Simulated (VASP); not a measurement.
## Ga2In2As4 (ordered alloy cell): computed properties

Computed with PBEsol GGA, VASP's PBE PAW potentials (set 64) (plane waves; VASP 6.6.1).

```json
{
 "space_group": "P-4m2 (115)",
 "cell": "a = 4.1426 Å, b = 4.1426 Å, c = 5.9125 Å, α = 90.00°, β = 90.00°, γ = 90.00°",
 "volume_per_atom": "25.37 Å^3/atom",
 "band gap (on the k-mesh)": "none (metal, semimetal or under 0.01 eV)",
 "density": "5.47 g/cm³"
}
```

```yaml
crystal:
  lattice:
    - [5.85851, 0.00000, 0.00000]
    - [0.00000, 5.85851, 0.00000]
    - [0.00000, 0.00000, 5.91250]
  atoms:
    - { symbol: In, position: [0.00000, 0.00000, 0.00000] }
    - { symbol: In, position: [0.50000, 0.50000, 0.00000] }
    - { symbol: As, position: [0.25000, 0.25000, 0.26984] }
    - { symbol: As, position: [0.75000, 0.75000, 0.26984] }
    - { symbol: As, position: [0.75000, 0.25000, 0.73016] }
    - { symbol: As, position: [0.25000, 0.75000, 0.73016] }
    - { symbol: Ga, position: [0.50000, 0.00000, 0.50000] }
    - { symbol: Ga, position: [0.00000, 0.50000, 0.50000] }
```

Unless said otherwise, spin-orbit coupling is left out, though it shifts the bands of the heavy elements here.

The structure was generated: Ga2In2As4 was put into an ordered model structure (P-4m2), which need not be its known phase. It was relaxed first. Symmetry was kept, so distortions that lower it aren't found.
